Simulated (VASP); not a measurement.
All values below come from PBE GGA, VASP's PBE PAW potentials (set 64) (plane waves; VASP 6.6.1).

VASP ran on this input.

**INCAR**
```
NSW=120   ! most ionic steps
NELMIN=4
IBRION=2   ! conjugate gradients
DIPOL=0.5 0.5 0.5
EDIFFG=-0.03   ! ionic stop
EDIFF=1E-5
SIGMA=0.1
GGA=PE
NELM=100   ! most electronic steps
ENCUT=400
ISPIN=2   ! spin-polarised
LREAL=.FALSE.   ! projection in real space or not
LDIPOL=.TRUE.
LASPH=.TRUE.   ! aspherical one-centre terms
LWAVE=.TRUE.
LORBIT=10
ISMEAR=1
ALGO=Normal   ! blocked Davidson
PREC=Normal
ISIF=2   ! forces and stress, cell fixed
SYSTEM=Ni(110) slab
LCHARG=.FALSE.
MAGMOM=0.8 0.8 0.8 0.8 0.8 0.8 0.8 0.8 0.8 0.8 0.8 0.8
IDIPOL=3
LMAXMIX=4   ! l cut-off of mixed one-centre charges
```

POSCAR:
```
Ni(110) slab
1
    2.4861497873     0.0000000000     0.0000000000
    0.0000000000     3.5159465633    -0.0000000000
   -0.0000000000    -0.0000000000    29.8996245574
Ni
12
Direct
  0.5000000000   0.5000000000   0.2713380000
  0.0000000000   0.0000000000   0.3129130000
  0.5000000000   0.5000000000   0.3544880000
  0.0000000000   0.0000000000   0.3960630000
  0.5000000000   0.5000000000   0.4376380000
  0.0000000000   0.0000000000   0.4792130000
  0.5000000000   0.5000000000   0.5207870000
  0.0000000000   0.0000000000   0.5623620000
  0.5000000000   0.5000000000   0.6039370000
  0.0000000000   0.0000000000   0.6455120000
  0.5000000000   0.5000000000   0.6870870000
  0.0000000000   0.0000000000   0.7286620000
```

File KPOINTS:
```
Automatic mesh
0
Gamma
11 8 1
0 0 0
```

POTCAR, in this order: Ni (PBE.64 set). Program: vasp_std.

### Question
Predict the energy per atom (σ→0), cell moment, band gap (on the k-mesh).

### Answer

The energy per atom (σ→0) is -5.265 eV/atom and the cell moment is 7.83 μB. The band gap (on the k-mesh) comes out as none (metal, semimetal or under 0.01 eV).

### OSZICAR
```
...
DAV:   5    -0.631789836739E+02    0.24823E-02   -0.18175E-02 11286   0.171E+00    0.613E-01
DAV:   6    -0.631778972550E+02    0.10864E-02   -0.23868E-03 10536   0.923E-01    0.106E-01
DAV:   7    -0.631779919053E+02   -0.94650E-04   -0.58416E-04 12115   0.402E-01    0.171E-01
DAV:   8    -0.631778954076E+02    0.96498E-04   -0.30421E-04  9819   0.332E-01    0.921E-02
DAV:   9    -0.631779513873E+02   -0.55980E-04   -0.27508E-04 10109   0.358E-01    0.143E-01
DAV:  10    -0.631778783611E+02    0.73026E-04   -0.16165E-04  9744   0.289E-01    0.492E-02
DAV:  11    -0.631778882747E+02   -0.99136E-05   -0.21488E-05  5756   0.715E-02
   6 F= -.63177888E+02 E0= -.63178278E+02  d E =-.389176E-02  mag=     7.8348
```

The cell is a thin slab with vacuum, built from Ni (fcc): (110) face.
